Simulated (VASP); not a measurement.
Te3W2Se (an interface model), 6 atoms in the cell. The cell holds a interface, 6 atoms: a = 3.411 Å, b = 3.411 Å, c = 25.320 Å, α = 90.00°, β = 90.00°, γ = 120.00°. The cell was built by a generator and needn't be a form met in nature.

| Property | Result |
| --- | --- |
| Program | VASP 6.6.1 |
| Task | single point |
| Functional | PBEsol |
| Potentials or basis | VASP PAW PBE potentials, release 64 (Te, W_sv, Se) |
| Cutoff | 520 eV |
| k mesh | 12 × 12 × 1 |
| Occupations | gaussian, width 0.04 eV |
| Spin | non-collinear spin, zero start, spin-orbit coupling |
| Starting moments | [[0.0, 0.0, 0.0], [0.0, 0.0, 0.0], [0.0, 0.0, 0.0], [0.0, 0.0, 0.0], [0.0, 0.0, 0.0], [0.0, 0.0, 0.0]] μB |
| Dipole correction | yes |
| Further INCAR settings | ALGO = Normal; EDIFF = 1e-07; NBANDS = 68 |

Potentials or basis: VASP PAW PBE potentials, release 64 (Te, W_sv, Se).

The run is started by

```sh
$ cat potpaw_PBE.64/Te/POTCAR potpaw_PBE.64/W_sv/POTCAR potpaw_PBE.64/Se/POTCAR > POTCAR
$ mpirun -np 1 vasp_ncl > vasp.out
```

Hardware: 1 thread of Intel(R) Xeon(R) 6975P-C (Granite Rapids) (shared host).

Problem. Estimate the wall time of this run.

Solution. Run time: 26 min on 1 thread of Intel(R) Xeon(R) 6975P-C (Granite Rapids), on a shared host, peak memory 1.4 GiB. Counts: scf iterations 30, k points 31.
